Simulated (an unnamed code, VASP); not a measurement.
# InAsH2 (InAs wire along [110], 10 atoms a period, H-terminated) in two plane-wave programs, part 2 of 3

Aim: how closely do two programs agree when they are given the same cell, functional and k mesh? Of the first pair: The structure shown is the start of the unnamed-code relaxation below; VASP solves that cell, so the two are compared at the walk's first step.

VASP 6.6.1 and the unnamed code.

So far: Starting point; the unnamed code: relaxation, PBE.

### 3. VASP: single point, PBE, start cell, pair 1

Level of this step: PBE; plane waves and PAW (As, H, In_d) (VASP).

The same cell, functional, mesh and smearing now go to VASP, with its own data sets.

Lines of VASP's logs that name or quote its potential files are left out.

INCAR

```
SYSTEM = InAsH2
PREC = Accurate
ENCUT = 400
EDIFF = 1E-06
NELM = 120
ISMEAR = -1
SIGMA = 0.05
LREAL = .FALSE.
ALGO = Normal
GGA = PE
NBANDS = 70
LORBIT = 11
LWAVE = .FALSE.
LCHARG = .FALSE.
ISIF = 2
LASPH = .TRUE.
GGA_COMPAT = .FALSE.
EFERMI = MIDGAP
KPAR = 4
```

POSCAR

```
InAsH2
1.0
   16.4600000000      0.0000000000      0.0000000000
    0.0000000000     16.2720000000      0.0000000000
    0.0000000000      0.0000000000      4.3769910000
As H In
5 10 5
Direct
    0.2609291009      0.5672538717      0.0000000000
    0.6369922843      0.5672538717      0.0000000000
    0.4489606926      0.7017484022      0.5000000000
    0.4489606926      0.4327592797      0.5000000000
    0.6369922843      0.2982647493      0.0000000000
    0.2925096598      0.7910652655      0.0000000000
    0.6913600243      0.6450298058      0.0000000000
    0.2065613609      0.5672538717      0.2891415587
    0.7934432564      0.4327592797      0.3320463762
    0.4805412515      0.2089478859      0.5000000000
    0.5033284326      0.7795243363      0.5000000000
    0.7934432564      0.4327592797      0.6679536238
    0.2065613609      0.5672538717      0.7108584413
    0.2925096598      0.3434424164      0.0000000000
    0.6913600243      0.2204888151      0.0000000000
    0.3549448967      0.7017484022      0.0000000000
    0.3549448967      0.4327592797      0.0000000000
    0.7310080802      0.4327592797      0.0000000000
    0.5429764885      0.2982647493      0.5000000000
    0.5429764885      0.5672538717      0.5000000000
```

KPOINTS

```
Automatic mesh
0
Gamma
1 1 19
0 0 0
```

PAW data sets: As, H and In_d (PBE family, release 64).

Started as:

```
$ mpirun -np 4 vasp_std
```

Numbers of over 12 decimals in the logs are rounded to 6 here.

The log of the run:

```text
[banner, memory and clock lines left out]
running    4 mpi-ranks, on    1 nodes
 distrk:  each k-point on    1 cores,    4 groups
 distr:  one band on    1 cores,    1 groups

 POSCAR found type information on POSCAR AsH In
 POSCAR found :  3 types and      20 ions
|                                                                             |
|               ----> ADVICE to this user running VASP <----                  |
|                                                                             |
|     You have a (more or less) 'large supercell' and for larger cells it     |
|     might be more efficient to use real-space projection operators.         |
|     Therefore, try LREAL= Auto in the INCAR file.                           |
|     Mind: For very accurate calculation, you might also keep the            |
|     reciprocal projection scheme (i.e. LREAL=.FALSE.).                      |
|                                                                             |

 LDA part: xc-table for (Slater+PW92), standard interpolation
 POSCAR, INCAR and KPOINTS ok, starting setup
 FFT: planning ... GRIDC
 FFT: planning ... GRID_SOFT
 FFT: planning ... GRID
 WAVECAR not read
 entering main loop
       N       E                     dE             d eps       ncg     rms          rms(c)
DAV:   1     0.648885253268E+03    0.64889E+03   -0.33697E+04  1736   0.906E+02
DAV:   2     0.143363892690E+01   -0.64745E+03   -0.63155E+03  1648   0.257E+02
DAV:   3    -0.676810406450E+02   -0.69115E+02   -0.68664E+02  1744   0.115E+02
DAV:   4    -0.706816544203E+02   -0.30006E+01   -0.29936E+01  1704   0.275E+01
DAV:   5    -0.708115086490E+02   -0.12985E+00   -0.12982E+00  2064   0.473E+00    0.133E+01
DAV:   6    -0.677163691435E+02    0.30951E+01   -0.23445E+00  2080   0.149E+01    0.746E+00
DAV:   7    -0.671076975694E+02    0.60867E+00   -0.66407E+00  1880   0.931E+00    0.248E+00
DAV:   8    -0.670067333364E+02    0.10096E+00   -0.12559E+00  1696   0.509E+00    0.170E+00
DAV:   9    -0.669933797132E+02    0.13354E-01   -0.80376E-02  1952   0.146E+00    0.131E+00
DAV:  10    -0.669858443503E+02    0.75354E-02   -0.25814E-02  1864   0.531E-01    0.619E-01
DAV:  11    -0.669744455362E+02    0.11399E-01   -0.71425E-02  1976   0.920E-01    0.323E-01
DAV:  12    -0.669749431619E+02   -0.49763E-03   -0.80506E-03  1672   0.329E-01    0.247E-01
DAV:  13    -0.669756059142E+02   -0.66275E-03   -0.30806E-03  1816   0.150E-01    0.158E-01
DAV:  14    -0.669769498735E+02   -0.13440E-02   -0.25994E-03  1696   0.180E-01    0.214E-01
[...]
DAV:  19    -0.669804009088E+02   -0.20775E-03   -0.26597E-05  1400   0.129E-02    0.180E-02
DAV:  20    -0.669806980348E+02   -0.29713E-03   -0.72170E-05  1514   0.190E-02    0.255E-02
DAV:  21    -0.669807757219E+02   -0.77687E-04   -0.15876E-05  1584   0.142E-02    0.786E-03
DAV:  22    -0.669808355446E+02   -0.59823E-04   -0.66326E-06  1392   0.547E-03    0.130E-03
DAV:  23    -0.669808634143E+02   -0.27870E-04   -0.23700E-06  1368   0.356E-03    0.137E-03
DAV:  24    -0.669808732102E+02   -0.97959E-05   -0.56294E-07  1152   0.199E-03    0.796E-04
DAV:  25    -0.669808796289E+02   -0.64187E-05   -0.89004E-07  1132   0.206E-03    0.171E-03
DAV:  26    -0.669808804206E+02   -0.79177E-06   -0.88162E-08  1248   0.103E-03
   1 F= -.66980880E+02 E0= -.66974217E+02  d E =-.133260E-01
```

Hardware: 4 MPI ranks of AMD EPYC 9R45 (Zen 5), shared host.

Parts of OUTCAR (step 3):

```text
ion  position               nearest neighbor table
   1  0.261  0.567  0.000-   8 1.55  13 1.55  16 2.68  17 2.68
   2  0.637  0.567  0.000-   7 1.55  20 2.68  20 2.68  18 2.68
   3  0.449  0.702  0.500-  11 1.55  20 2.68  16 2.68  16 2.68
   4  0.449  0.433  0.500-  19 2.68  17 2.68  17 2.68  20 2.68
   5  0.637  0.298  0.000-  15 1.55  18 2.68  19 2.68  19 2.68
   6  0.293  0.791  0.000-  16 1.78
   7  0.691  0.645  0.000-   2 1.55
   8  0.207  0.567  0.289-   1 1.55
   9  0.793  0.433  0.332-  18 1.78
  10  0.481  0.209  0.500-  19 1.78
  11  0.503  0.780  0.500-   3 1.55
  12  0.793  0.433  0.668-  18 1.78
  13  0.207  0.567  0.711-   1 1.55
  14  0.293  0.343  0.000-  17 1.78
  15  0.691  0.220  0.000-   5 1.55
  16  0.355  0.702  0.000-   6 1.78   1 2.68   3 2.68   3 2.68
  17  0.355  0.433  0.000-  14 1.78   4 2.68   4 2.68   1 2.68
  18  0.731  0.433  0.000-   9 1.78  12 1.78   5 2.68   2 2.68
  19  0.543  0.298  0.500-  10 1.78   4 2.68   5 2.68   5 2.68
  20  0.543  0.567  0.500-   3 2.68   2 2.68   2 2.68   4 2.68

  LATTYP: Found a simple orthorhombic cell.
 ALAT       =     4.3769910000
 B/A-ratio  =     3.7176224488
 C/A-ratio  =     3.7605743306

 Subroutine GETGRP returns: Found  2 space group operations
 (whereof  2 operations were pure point group operations)

The static configuration has the point symmetry C_1h.

 Found     10 irreducible k-points:

   k-points           NKPTS =     10   k-points in BZ     NKDIM =     10   number of bands    NBANDS=     70

   dimension x,y,z NGX =   108 NGY =  108 NGZ =   30
   dimension x,y,z NGXF=   216 NGYF=  216 NGZF=   60

   ENCUT  =  400.0 eV  29.40 Ry    5.42 a.u.  26.84 26.54  7.14*2*pi/ulx,y,z

   NELECT =     100.0000    total number of electrons

 k-points in reciprocal lattice and weights: Automatic mesh
   0.00000000  0.00000000  0.00000000       0.053
   0.00000000  0.00000000  0.05263158       0.105
   0.00000000  0.00000000  0.10526316       0.105
   0.00000000  0.00000000  0.15789474       0.105
   0.00000000  0.00000000  0.21052632       0.105
   0.00000000  0.00000000  0.26315789       0.105
   0.00000000  0.00000000  0.31578947       0.105
   0.00000000  0.00000000  0.36842105       0.105
   0.00000000  0.00000000  0.42105263       0.105
   0.00000000  0.00000000  0.47368421       0.105

 average (electrostatic) potential at core
       1 -57.6975       2 -56.7934       3 -57.0202       4 -56.6447       5 -56.4892
       6 -37.9082       7 -39.9927       8 -40.7933       9 -37.7090      10 -37.4665
      11 -40.2439      12 -37.7090      13 -40.7933      14 -37.8454      15 -39.7717
      16-103.6345      17-103.4412      18-102.6154      19-103.0999      20-103.6047

 E-fermi :  -1.6324

 k-point     1 :       0.0000    0.0000    0.0000
  band No.  band energies     occupation
    ...
     46      -3.7007      2.00000
     47      -3.4970      2.00000
     48      -3.3781      2.00000
     49      -3.2042      2.00000
     50      -1.7138      1.67175
     51      -1.5406      0.27490
     52      -1.0625      0.00002
     53      -0.9592      0.00000
     54      -0.4310      0.00000
     55      -0.3602      0.00000
    ...

 k-point     2 :       0.0000    0.0000    0.0526
  band No.  band energies     occupation
    ...
     46      -3.7150      2.00000
     47      -3.5142      2.00000
     48      -3.4654      2.00000
     49      -3.3188      2.00000
     50      -1.7245      1.72628
     51      -1.5454      0.29849
     52      -0.9358      0.00000
     53      -0.8405      0.00000
     54      -0.3095      0.00000
     55      -0.2394      0.00000
    ...

 k-point     3 :       0.0000    0.0000    0.1053
  band No.  band energies     occupation
    ...
     46      -3.7797      2.00000
     47      -3.7059      2.00000
     48      -3.5635      2.00000
     49      -3.5083      2.00000
     50      -1.9785      1.99803
     51      -1.3199      0.00385
     52      -0.6588      0.00000
     53      -0.5650      0.00000
     54      -0.0176      0.00000
     55       0.0704      0.00000
    ...

  Total       -1.3474406     -2.3868913      1.5215317     -1.3269682      0.0000000      0.0000000
  in kB       -1.8415087     -3.2620964      2.0794341     -1.8135297      0.0000000      0.0000000
  external PRESSURE =      -1.0080570 kB  Pullay stress =       0.0000000 kB

  energy-cutoff  :      400.00
  volume of cell :     1172.32
      direct lattice vectors                 reciprocal lattice vectors
    16.460000000  0.000000000  0.000000000     0.060753341  0.000000000  0.000000000
     0.000000000 16.272000000  0.000000000     0.000000000  0.061455261  0.000000000
     0.000000000  0.000000000  4.376991000     0.000000000  0.000000000  0.228467456

 POSITION                                       TOTAL-FORCE (eV/Angst)
 -----------------------------------------------------------------------------------
      4.29489      9.23036      0.00000         0.531781     -0.061945      0.000000
     10.48489      9.23036      0.00000        -0.146270     -0.084582      0.000000
      7.38989     11.41885      2.18850         0.030818     -0.386380      0.000000
      7.38989      7.04186      2.18850         0.190154      0.607010      0.000000
     10.48489      4.85336      0.00000        -0.096062      0.451755      0.000000
      4.81471     12.87221      0.00000         0.147540     -0.283350      0.000000
     11.37979     10.49592      0.00000        -0.213091     -0.298610      0.000000
      3.40000      9.23036      1.26557        -0.148312      0.064267     -0.382770
     13.06008      7.04186      1.45336        -0.153128      0.052147      0.082436
      7.90971      3.40000      2.18850         0.091671      0.282558      0.000000
      8.28479     12.68442      2.18850        -0.301920     -0.239481      0.000000
     13.06008      7.04186      2.92363        -0.153128      0.052147     -0.082436
      3.40000      9.23036      3.11142        -0.148312      0.064267      0.382770
      4.81471      5.58849      0.00000         0.156537      0.313543      0.000000
     11.37979      3.58779      0.00000        -0.213982      0.333514      0.000000
      5.84239     11.41885      0.00000        -0.279710      1.185570      0.000000
      5.84239      7.04186      0.00000        -0.129153     -0.973115      0.000000
     12.03239      7.04186      0.00000         0.977761     -0.223227      0.000000
      8.93739      4.85336      2.18850        -0.239950     -0.986706      0.000000
      8.93739      9.23036      2.18850         0.096756      0.130619      0.000000
 -----------------------------------------------------------------------------------
    total drift:                                0.000777      0.000052      0.000002

  FREE ENERGIE OF THE ION-ELECTRON SYSTEM (eV)
  ---------------------------------------------------
  free  energy   TOTEN  =       -66.9808804206 eV

  energy  without entropy=      -66.9675544144  energy(sigma->0) =      -66.97421742

 total charge
# of ion       s       p       d       tot
------------------------------------------
    1        1.201   1.603   0.047   2.851
    2        1.207   1.572   0.033   2.811
    3        1.205   1.575   0.032   2.813
    4        1.220   1.529   0.018   2.767
    5        1.201   1.579   0.032   2.812
    6        0.503   0.006   0.000   0.509
    7        0.518   0.015   0.000   0.533
    8        0.518   0.016   0.000   0.535
    9        0.499   0.010   0.000   0.509
   10        0.503   0.006   0.000   0.509
   11        0.515   0.016   0.000   0.530
   12        0.499   0.010   0.000   0.509
   13        0.518   0.016   0.000   0.535
   14        0.500   0.006   0.000   0.507
   15        0.516   0.015   0.000   0.531
   16        0.840   0.745   9.876  11.461
   17        0.844   0.735   9.878  11.456
   18        0.879   0.791   9.872  11.542
   19        0.841   0.733   9.879  11.452
   20        0.845   0.683   9.879  11.407
--------------------------------------------------
tot         15.373  11.663  49.544  76.580

[... 3 further parts left out ...]
```

### 4. Side by side

Known differences besides the potentials themselves: the data sets hold 150 valence electrons in the unnamed code (on its default PAW (the set named soft_2) files) and 100 in VASP; the cutoff is 420 eV in the unnamed code and 400 eV in VASP. Total energies have different zeros and are not compared.

Forces on 9 of the 20 atoms, those with the largest forces and the largest differences (eV/Å; atoms numbered as in POSCAR):

| atom | unnamed code x, y, z | VASP x, y, z |
| --- | --- | --- |
| As1 | 0.444, -0.061, 0.000 | 0.532, -0.062, 0.000 |
| As4 | 0.184, 0.604, 0.000 | 0.190, 0.607, 0.000 |
| H8 | -0.103, 0.065, -0.451 | -0.148, 0.064, -0.383 |
| H13 | -0.103, 0.065, 0.451 | -0.148, 0.064, 0.383 |
| H15 | -0.261, 0.395, 0.000 | -0.214, 0.334, 0.000 |
| In16 | -0.274, 1.178, 0.000 | -0.280, 1.186, 0.000 |
| In17 | -0.120, -0.967, 0.000 | -0.129, -0.973, 0.000 |
| In18 | 0.971, -0.223, 0.000 | 0.978, -0.223, 0.000 |
| In19 | -0.229, -0.978, 0.000 | -0.240, -0.987, 0.000 |

The forces differ by 31 meV/Å r.m.s., which is 9.1 % of the r.m.s. force of 0.336 eV/Å (both taken over all components).

### 5. Further runs

Further runs change the set-up of one program: the unnamed code's method, potentials or start, or VASP's data sets, cutoff or form of LDA. The table gives that difference for each run.

| run | r.m.s. force difference (meV/Å) |
| --- | --- |
| as above | 31 |
| VASP with the data sets As_d, H and In_d and a cutoff of 520 eV | 13 |

### 6. The unnamed code: relaxation, PBE

This run makes the geometry at which the two programs are then compared. The cell compared in this pair holds 1204.10 Å³, against 1172.32 Å³ for the pair before.

The structure compared here is the end of the unnamed-code relaxation.

This is the run of step 2 again, met here at its other cell.

(Part 2 of 3 ends here.)

[Lines on the potential files, build, host, timing and source positions are cut from VASP's logs without a mark.]

[Logs are printed without paths, hosts, clocks, repeated set-up lines and the standing remarks that a program may print on its own settings, such as how far it seeks lower states.]

[Hosts, paths, dates, database ids (printed as entryN), source tags and the programs' standing remarks are cut or masked in the printed files.]

[VASP runs that did not converge can be left out without a line of their own.]
